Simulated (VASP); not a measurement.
VASP input:

### KPOINTS
```
Regular mesh
0
Gamma
  6 6 6
```

File POSCAR:
```
BaF2
1
   -0.0314421838     3.1442183820     3.1442183820
    3.1127761982     0.0000000000     3.1127761982
    3.1442183820     3.1442183820    -0.0314421838
Ba F
1 2
Direct
  0.0000000000   0.0000000000   0.0000000000
  0.2500000000   0.2500000000   0.2500000000
  0.7500000000   0.7500000000   0.7500000000
```

INCAR:
```
! general
SYSTEM  = BaF2
PREC    = Accurate
ENCUT   = 600   ! plane-wave cut-off (eV)
LREAL   = .False.   ! projection in real space or not
LASPH   = .True.   ! aspherical one-centre terms

! electronic loop
EDIFF   = 1E-7   ! SCF stop (eV)
NELM    = 100
ALGO    = Normal   ! blocked Davidson
LMAXMIX = 4

! smearing
ISMEAR  = 0   ! Gaussian
SIGMA   = 0.05   ! width (eV)

! functional
GGA     = PE   ! PBE

! ions
ISIF    = 2

! output
LWAVE   = .False.
LCHARG  = .False.
```

POTCAR, in this order: Ba_sv F (PBE.64 set). Program: vasp_std.

Task: Translate this PBE calculation to the unnamed code.

Result: One equivalent input (not run):
Unnamed-code input:
```yaml
crystal:
  lattice:
    - [-0.0314422, 3.1442184, 3.1442184]
    - [3.1127762, 0.0000000, 3.1127762]
    - [3.1442184, 3.1442184, -0.0314422]
  atoms:
    - { symbol: Ba, position: [0.0000000, 0.0000000, 0.0000000] }
    - { symbol: F, position: [0.2500000, 0.2500000, 0.2500000] }
    - { symbol: F, position: [0.7500000, 0.7500000, 0.7500000] }
kpoints:
  mp_grid: { grid: [6, 6, 6] }
hamiltonian:
  xc: pbe
  pseudopotentials: { kind: paw }
scf:
  occupations: { method: gaussian, width: 0.05 }
  max_iter: 100
output: { forces: true, stress: true, eigenvalues: true }
```
Limits of the translation: each code has its own PAW files, so the cut-off isn't converted (ENCUT is set for VASP's; basis.ecutwfc is left out, and the unnamed code then takes the one that its files recommend); the unnamed code stops its SCF on the density residual and VASP on the energy change (EDIFF).

The compound is BaF2 in the fluorite structure. This cell was strained or had an atom moved on purpose.
